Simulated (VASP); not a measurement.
Method: PBE GGA, VASP's PBE PAW potentials (set 64) (plane waves; VASP).

A VASP calculation is set up with these files.

### KPOINTS
```
Automatic mesh
0
Monkhorst-Pack
7 7 7
0 0 0
```

POSCAR:
```
Sr
1
    0.0000000000     3.0730830000     3.1201100000
    3.0870310000     0.0000000000     3.1201100000
    3.0870310000     3.0730830000     0.0000000000
Sr
1
Direct
  0.0000000000   0.0000000000   0.0000000000
```

**INCAR**
```
# general
SYSTEM  = Sr
PREC    = Accurate
ENCUT   = 400
LREAL   = .FALSE.
LASPH   = .TRUE.

# electronic loop
EDIFF   = 1E-6
NELM    = 100
ALGO    = Normal
LMAXMIX = 4

# smearing
ISMEAR  = 1
SIGMA   = 0.1

# functional
GGA     = PE

# ions
ISIF    = 2

# output
LWAVE   = .FALSE.
LCHARG  = .FALSE.
```

POTCAR, in this order: Sr_sv (PBE.64 set). Program: vasp_std.

Output of the run:

OSZICAR:
```
       N       E                     dE             d eps       ncg     rms          rms(c)
DAV:   1     0.337116205005E+02    0.33712E+02   -0.42040E+03  1153   0.772E+02
DAV:   2    -0.168357421250E+00   -0.33880E+02   -0.33584E+02  1223   0.153E+02
DAV:   3    -0.156495888963E+01   -0.13966E+01   -0.13893E+01  1762   0.255E+01
DAV:   4    -0.162118936078E+01   -0.56230E-01   -0.56139E-01  1621   0.482E+00
DAV:   5    -0.162334069679E+01   -0.21513E-02   -0.21507E-02  1885   0.559E-01    0.109E+01
DAV:   6    -0.162543112269E+01   -0.20904E-02   -0.68026E-03  1459   0.110E+00    0.614E+00
DAV:   7    -0.162664712134E+01   -0.12160E-02   -0.11809E-02  1437   0.141E+00    0.288E-01
DAV:   8    -0.162665935589E+01   -0.12235E-04   -0.18863E-03  1787   0.261E-01    0.118E-01
DAV:   9    -0.162668304428E+01   -0.23688E-04   -0.26621E-05  1679   0.563E-02    0.378E-02
DAV:  10    -0.162669917213E+01   -0.16128E-04   -0.96533E-06  1412   0.295E-02    0.385E-02
DAV:  11    -0.162669861908E+01    0.55305E-06   -0.50850E-07   887   0.754E-03
   1 F= -.16266986E+01 E0= -.16253093E+01  d E =-.416795E-02
```

**OUTCAR**
```
------------------------ aborting loop because EDIFF is reached ----------------------------------------
  FORCE on cell =-STRESS in cart. coord.  units (eV):
  Direction    XX          YY          ZZ          XY          YZ          ZX
  --------------------------------------------------------------------------------------
  Total       -0.2735320     -0.2689970     -0.2954931      0.0000000      0.0000000      0.0000000
  in kB       -7.4029295     -7.2801925     -7.9972872      0.0000000      0.0000000      0.0000000
  external PRESSURE =      -7.5601364 kB  Pullay stress =       0.0000000 kB
  volume of cell :       59.20
      direct lattice vectors                 reciprocal lattice vectors
     0.000000000  3.073083000  3.120110000    -0.161967923  0.162703057  0.160250760
     3.087031000  0.000000000  3.120110000     0.161967923 -0.162703057  0.160250760
     3.087031000  3.073083000  0.000000000     0.161967923  0.162703057 -0.160250760
 POSITION                                       TOTAL-FORCE (eV/Angst)
 -----------------------------------------------------------------------------------
      0.00000      0.00000      0.00000         0.000000      0.000000      0.000000
 -----------------------------------------------------------------------------------
    total drift:                               -0.000000     -0.000000     -0.000000
  FREE ENERGIE OF THE ION-ELECTRON SYSTEM (eV)
  ---------------------------------------------------
  free  energy   TOTEN  =        -1.6266986191 eV

  energy  without entropy=       -1.6225306695  energy(sigma->0) =       -1.62530930
```
(Selected blocks of OUTCAR.)

### OUTCAR
```
 val. band max:        1.3635679721   @ k =  -0.4286  -0.0000   0.1429

 cond. band min:       1.3843741307   @ k =  -0.2857   0.1429   0.4286


 Fermi energy:         1.3661830415

 k-point     1 :       0.0000    0.0000    0.0000
  band No.  band energies     occupation
      1     -35.4356      2.00000
      2     -17.3314      2.00000
      3     -17.3310      2.00000
      4     -17.3309      2.00000
      5      -2.1955      2.00000
      6       3.5557      0.00000
      7       3.6083      0.00000
      8       3.6299      0.00000
      9       4.9846      0.00000

 k-point     2 :       0.1429    0.0000   -0.0000
  band No.  band energies     occupation
      1     -35.4337      2.00000
      2     -17.3597      2.00000
      3     -17.3355      2.00000
      4     -17.3346      2.00000
      5      -1.8931      2.00000
      6       3.1681     -0.00000
      7       3.6926      0.00000
      8       3.7435      0.00000
      9       4.7695      0.00000

 k-point     3 :       0.2857    0.0000   -0.0000
  band No.  band energies     occupation
      1     -35.4297      2.00000
      2     -17.4230      2.00000
      3     -17.3450      2.00000
      4     -17.3429      2.00000
      5      -1.0657      2.00000
      6       2.3585     -0.00000
      7       3.6537      0.00000
      8       3.7331      0.00000
      9       5.0332      0.00000

 k-point     4 :       0.4286    0.0000    0.0000
  band No.  band energies     occupation
      1     -35.4264      2.00000
      2     -17.4729      2.00000
      3     -17.3525      2.00000
      4     -17.3494      2.00000
      5      -0.0185      2.00000
      6       1.5436     -0.03085
      7       3.4457      0.00000
      8       3.5296      0.00000
      9       5.7409      0.00000

 k-point     5 :       0.1429    0.1429    0.0000
  band No.  band energies     occupation
      1     -35.4332      2.00000
      2     -17.3589      2.00000
      3     -17.3410      2.00000
...
```

The crystal is Sr in the fcc structure, with the cell slightly strained to face-centred orthorhombic and not relaxed at this level. It is a metal: the printed band maximum and minimum are only levels on this mesh on either side of the Fermi energy, not the edges of a gap. The run is one of a series of settings (KPOINTS 7×7×7 Monkhorst-Pack mesh against the base run), some of them coarse on purpose.
